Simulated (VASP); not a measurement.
OSZICAR of a VASP run on TiSe$_{2}$ (space group P-3m1):

OSZICAR:
```
       N       E                     dE             d eps       ncg     rms          rms(c)
DAV:   1     0.176413596647E+03    0.17641E+03   -0.10280E+04  5280   0.123E+03
DAV:   2    -0.400852285341E+01   -0.18042E+03   -0.17838E+03  5968   0.327E+02
DAV:   3    -0.212361978638E+02   -0.17228E+02   -0.16637E+02  8360   0.951E+01
DAV:   4    -0.216635235363E+02   -0.42733E+00   -0.42717E+00  6688   0.153E+01
DAV:   5    -0.216837394815E+02   -0.20216E-01   -0.20215E-01  8360   0.266E+00    0.121E+01
DAV:   6    -0.202865663428E+02    0.13972E+01   -0.55293E+01  7392   0.496E+01    0.140E+01
DAV:   7    -0.186710757739E+02    0.16155E+01   -0.43464E+01  7512   0.405E+01    0.543E+00
DAV:   8    -0.181932084680E+02    0.47787E+00   -0.50430E+00  6624   0.159E+01    0.188E+00
DAV:   9    -0.181713898419E+02    0.21819E-01   -0.16992E-01  6096   0.327E+00    0.889E-01
DAV:  10    -0.181667220194E+02    0.46678E-02   -0.10440E-01  7792   0.213E+00    0.283E-01
DAV:  11    -0.181672390854E+02   -0.51707E-03   -0.30023E-02  7176   0.112E+00    0.249E-01
DAV:  12    -0.181662122047E+02    0.10269E-02   -0.61414E-03  7056   0.518E-01    0.381E-02
DAV:  13    -0.181662338832E+02   -0.21679E-04   -0.86815E-05  5456   0.880E-02    0.342E-02
DAV:  14    -0.181662150957E+02    0.18788E-04   -0.16899E-04  8168   0.771E-02    0.557E-03
DAV:  15    -0.181662171754E+02   -0.20797E-05   -0.96547E-06  6248   0.245E-02    0.463E-03
DAV:  16    -0.181662169168E+02    0.25854E-06   -0.34229E-06  6824   0.129E-02    0.134E-03
DAV:  17    -0.181662169799E+02   -0.63106E-07   -0.12096E-07  6112   0.288E-03    0.342E-04
DAV:  18    -0.181662169485E+02    0.31441E-07   -0.11664E-08  6520   0.956E-04    0.315E-04
DAV:  19    -0.181662169529E+02   -0.44001E-08   -0.10393E-08  5744   0.691E-04    0.350E-05
DAV:  20    -0.181662169520E+02    0.92587E-09   -0.51754E-10  3184   0.158E-04
   1 F= -.18166217E+02 E0= -.18152041E+02  d E =-.283515E-01
```

Question: Which electronic solver shows in the log?

Answer: It is blocked Davidson (ALGO = Normal, or the opening steps of other solvers). The INCAR had ALGO = Normal.

Question: Can the final energy be trusted as converged?

Answer: Self-consistency was reached. It stopped with EDIFF = 1E-09, NELM = 100 (PBE GGA, plane waves, VASP's PBE PAW potentials (set 64)).

The structure comes from a computed database's TiSe2 entry; how it stands against other phases isn't given here. The cell was scaled from that entry and not relaxed: it is stretched, with a pressure of about -3.6 GPa, so the energy isn't that of the equilibrium crystal. The run is one of a series of settings (EDIFF = 1E-09, ENCUT = 420, KPOINTS 10×10×6 Γ-centred mesh shifted by (0.5, 0.5, 0.5) against the base run), some of them coarse on purpose.
